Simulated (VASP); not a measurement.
# NdSb (C2) in VASP: single point with PBE+U

Aim: the single point of NdSb with PBE+U.

Everything below comes from runs of VASP 6.6.1. Logs are shortened: lines on timing, memory, paths and dates and some standing lists are left out, and cuts for length are marked.

## 1. The cell of the first run

The structure is monoclinic, space group C2 (No. 5). Conventional cell: a = 4.412 Å, b = 7.640 Å, c = 4.000 Å, α = 90.00°, β = 90.20°, γ = 90.00°. Within 4.5 Å of Nd (site symmetry 2) lie 6 Sb at 3.23 to 3.24 Å and 8 Nd at 4.00 to 4.41 Å. Within 4.5 Å of Sb (site symmetry 2) lie 6 Nd at 3.23 to 3.24 Å and 8 Sb at 4.00 to 4.41 Å.

## 2. Single point, PBE+U, collinear spin, ferromagnetic start

The input, INCAR:

```
SYSTEM = NdSb
  ALGO = Normal
  EDIFF = 1E-6
  ENCUT = 600
  GGA = PE
  GGA_COMPAT = .FALSE.
  ISIF = 2
  ISMEAR = 0
  ISPIN = 2
  LASPH = .TRUE.
  LCHARG = .FALSE.
  LDAU = .TRUE.
  LDAUJ = 0 0
  LDAUL = 3 -1
  LDAUPRINT = 1
  LDAUTYPE = 2
  LDAUU = 6 0
  LMAXMIX = 6
  LORBIT = 11
  LREAL = .FALSE.
  LWAVE = .FALSE.
  MAGMOM = 3.35 0
  NBANDS = 20
  NELM = 200
  PREC = Accurate
  SIGMA = 0.05
```

The input, KPOINTS:

```
k-points
0
G
  8 8 8
  0 0 0
```

The input, POSCAR:

```
NdSb
1.0
    4.4110417123      0.0002684578     -0.0037753587
   -2.2052883649      3.8202084089     -0.0037753586
   -0.0034396048     -0.0059575703      3.9999429369
Nd Sb
1 1
Direct
   -0.0000054095      0.0000054095      0.0000000000
    0.6666720762      0.3333279238      0.5000000000
```

Potentials or basis: VASP PAW PBE potentials, release 64 (Nd, Sb).

Started as:

```
> cat potpaw_PBE.64/Nd/POTCAR potpaw_PBE.64/Sb/POTCAR > POTCAR
> mpirun -np 1 vasp_std > vasp.out
```

OUTCAR:

```text
SYSTEM = NdSb
   EDIFF = 1E-6
   ENCUT = 600
   GGA = PE
   ISIF = 2
   ISMEAR = 0
   ISPIN = 2
   LASPH = .TRUE.
   LORBIT = 11
   LREAL = .FALSE.
   NELM = 200
   PREC = Accurate

 ion  position               nearest neighbor table
   1  1.000  0.000  0.000-   2 3.23   2 3.23   2 3.24   2 3.24   2 3.24   2 3.24
   2  0.667  0.333  0.500-   1 3.23   1 3.23   1 3.24   1 3.24   1 3.24   1 3.24

  LATTYP: Found a base centered monoclinic cell.
 ALAT       =     4.4115131567
 B/A-ratio  =     1.7318048549
 C/A-ratio  =     0.9067067717
 COS(beta)  =    -0.0034314129

  Lattice vectors:

 A1 = (   4.4110417123,   0.0002684578,  -0.0037753587)
 A2 = (  -2.2052883649,   3.8202084089,  -0.0037753586)
 A3 = (  -0.0034396048,  -0.0059575703,   3.9999429369)

Analysis of symmetry for initial positions (statically):
=====================================================================
 Subroutine PRICEL returns:
 Original cell was already a primitive cell.

 Routine SETGRP: Setting up the symmetry group for a
 base centered monoclinic supercell.

 Subroutine GETGRP returns: Found  2 space group operations
 (whereof  2 operations were pure point group operations)
 out of a pool of  4 trial point group operations.

The static configuration has the point symmetry C_2 .

Analysis of symmetry for dynamics (positions and initial velocities):
=====================================================================
 Subroutine PRICEL returns:
 Original cell was already a primitive cell.

 Routine SETGRP: Setting up the symmetry group for a
[... 194 lines left out ...]
  o =  0.0044  v =  0.0000  0.0000  0.0000  0.0000  0.0000  0.0000  0.0000 -0.0000 -0.4401 -0.7429 -0.0722 -0.4289  0.2541 -0.0239      0.0000  0.0000  0.0000  0.0000  0.0000  0.0000  0.0000  0.0000  0.0000  0.0000  0.0000  0.0000  0.0000  0.0000
  o =  0.0044  v =  0.0000  0.0000  0.0000  0.0000  0.0000  0.0000  0.0000 -0.0037  0.2852 -0.4107 -0.0000  0.7113  0.4941 -0.0000      0.0000  0.0000  0.0000  0.0000  0.0000  0.0000  0.0000  0.0000  0.0000  0.0000  0.0000  0.0000  0.0000  0.0000
  o =  0.0108  v =  0.0000  0.0081  0.8658 -0.0191  0.4999 -0.0047  0.0009  0.0000  0.0000  0.0000  0.0000  0.0000  0.0000  0.0000      0.0000  0.0000  0.0000  0.0000  0.0000  0.0000  0.0000  0.0000  0.0000  0.0000  0.0000  0.0000  0.0000  0.0000
  o =  0.0109  v =  0.0001  0.0049 -0.5000  0.0000  0.8660  0.0085 -0.0000  0.0000  0.0000  0.0000  0.0000  0.0000  0.0000  0.0000      0.0000  0.0000  0.0000  0.0000  0.0000  0.0000  0.0000  0.0000  0.0000  0.0000  0.0000  0.0000  0.0000  0.0000
  o =  0.0835  v =  0.0000 -0.0008 -0.0165 -0.9998 -0.0095  0.0005  0.0003  0.0000  0.0000  0.0000  0.0000  0.0000  0.0000  0.0000      0.0000  0.0000  0.0000  0.0000  0.0000  0.0000  0.0000  0.0000  0.0000  0.0000  0.0000  0.0000  0.0000  0.0000
  o =  0.9801  v = -0.0000  0.0636  0.0002 -0.0004  0.0001 -0.0367 -0.9973  0.0000  0.0000  0.0000  0.0000  0.0000  0.0000  0.0000      0.0000  0.0000  0.0000  0.0000  0.0000  0.0000  0.0000  0.0000  0.0000  0.0000  0.0000  0.0000  0.0000  0.0000
  o =  0.9803  v = -0.0074 -0.5000 -0.0049  0.0000  0.0085 -0.8660 -0.0000  0.0000  0.0000  0.0000  0.0000  0.0000  0.0000  0.0000      0.0000  0.0000  0.0000  0.0000  0.0000  0.0000  0.0000  0.0000  0.0000  0.0000  0.0000  0.0000  0.0000  0.0000
  o =  0.9803  v = -0.0000  0.8637 -0.0081 -0.0008 -0.0047 -0.4986  0.0734  0.0000  0.0000  0.0000  0.0000  0.0000  0.0000  0.0000      0.0000  0.0000  0.0000  0.0000  0.0000  0.0000  0.0000  0.0000  0.0000  0.0000  0.0000  0.0000  0.0000  0.0000

 number of electron      18.9999995 magnetization       3.1046685

 Free energy of the ion-electron system (eV)
  ---------------------------------------------------
  ext. energy  EPLUGINS =         0.00000000
  ---------------------------------------------------
  free energy    TOTEN  =       -10.89489538 eV

  energy without entropy =      -10.89194025  energy(sigma->0) =      -10.89341781

 E-fermi :   4.9758     XC(G=0):  -9.4251

 val. band max:        4.9670921246   @ k =  -0.0000  -0.0000   0.1250
 cond. band min:       4.9971767797   @ k =  -0.3750   0.1250  -0.0000
 fundamental gap:      0.0300846551
 Fermi energy:         4.9758454627

 spin component 1

 k-point     1 :       0.0000    0.0000    0.0000
  band No.  band energies     occupation
      1     -33.1715      1.00000
      2     -14.3765      1.00000
      3     -13.9893      1.00000
      4     -13.9890      1.00000
      5      -4.1405      1.00000
      6       0.4978      1.00000
[... 1097 lines left out ...]
     19       9.7191      0.00000
     20      10.1095      0.00000

 [... further k-points ...]
[... 5 lines left out ...]
  --------------------------------------------------------------------------------------
  -------------------------------------------------------------------------------------
  Total        0.4225912      0.4193561      0.3333683     -0.0028016      0.0233690      0.0135076
  in kB       10.0446553      9.9677606      7.9238983     -0.0665927      0.5554626      0.3210642
  external PRESSURE =       9.3121047 kB  Pullay stress =       0.0000000 kB

 VOLUME and BASIS-vectors are now :
 -----------------------------------------------------------------------------
  energy-cutoff  :      600.00
  volume of cell :       67.41
      direct lattice vectors                 reciprocal lattice vectors
     4.411041712  0.000268458 -0.003775359     0.226696188  0.130865095  0.000389851
    -2.205288365  3.820208409 -0.003775359    -0.000015597  0.261757205  0.000389851
    -0.003439605 -0.005957570  3.999942937     0.000213953  0.000370578  0.250004302

 POSITION                                       TOTAL-FORCE (eV/Angst)
 -----------------------------------------------------------------------------------
      4.41101      0.00029     -0.00378         0.000158     -0.000091     -0.000000
      2.20391      1.27058      1.99620        -0.000158      0.000091      0.000000
 -----------------------------------------------------------------------------------
    total drift:                                0.000635     -0.000366      0.000000

  FREE ENERGIE OF THE ION-ELECTRON SYSTEM (eV)
  ---------------------------------------------------
  free  energy   TOTEN  =       -10.8948953770 eV

  energy  without entropy=      -10.8919402500  energy(sigma->0) =      -10.89341781

 total charge

# of ion       s       p       d       f       tot
--------------------------------------------------
    1        1.981   5.367   0.547   3.068  10.963
    2        1.122   1.400   0.011   0.000   2.534
--------------------------------------------------
tot          3.103   6.768   0.558   3.068  13.497

 magnetization (x)

# of ion       s       p       d       f       tot
--------------------------------------------------
    1       -0.013  -0.112   0.050   3.022   2.946
    2       -0.005  -0.035   0.001   0.000  -0.039
--------------------------------------------------
tot         -0.018  -0.147   0.051   3.022   2.907
```

OSZICAR:

```text
N       E                     dE             d eps       ncg     rms          rms(c)
DAV:   1     0.154758784287E+03    0.15476E+03   -0.74250E+03 14376   0.205E+03
DAV:   2     0.148698526017E+02   -0.13989E+03   -0.12588E+03 19264   0.283E+02
[... 26 lines left out ...]
DAV:  29    -0.108949001845E+02   -0.73282E-05   -0.14601E-05 21448   0.637E-02    0.170E-02
DAV:  30    -0.108949017730E+02   -0.15884E-05   -0.12827E-06  8972   0.259E-02    0.114E-02
DAV:  31    -0.108949000356E+02    0.17373E-05   -0.35670E-07  7612   0.319E-02    0.936E-03
DAV:  32    -0.108948961865E+02    0.38491E-05   -0.22269E-06  8668   0.577E-02    0.190E-02
DAV:  33    -0.108948950920E+02    0.10945E-05   -0.11344E-06 10864   0.472E-02    0.185E-02
DAV:  34    -0.108948953770E+02   -0.28505E-06   -0.95420E-06 15976   0.753E-02
   1 F= -.10894895E+02 E0= -.10893418E+02  d E =-.295513E-02  mag=     3.1057
```

It took 25 min on 1 thread of Intel Xeon 8259CL, shared host; peak memory 0.56 GiB.

What came out:

```yaml
Free_energy: -10.8949 eV
Pressure: 0.9 GPa
Net_moment: 3.10 μB per cell
Site_moments: Nd +2.95; Sb -0.04 μB
Valence_electrons_inside_the_program's_atomic_spheres: Nd 10.96; Sb 2.53
```

Eigenvalues of the final occupation matrices:
```
    site  spin  trace                         eigenvalues
site 1 f     1   3.05  0.00 0.01 0.01 0.08 0.98 0.98 0.98
site 1 f     2   0.02  0.00 0.00 0.00 0.00 0.00 0.00 0.00
```

Caveat: the magnetic or orbital state may not be the lowest; spin-orbit coupling is left out, which moves the levels of the heavy elements.
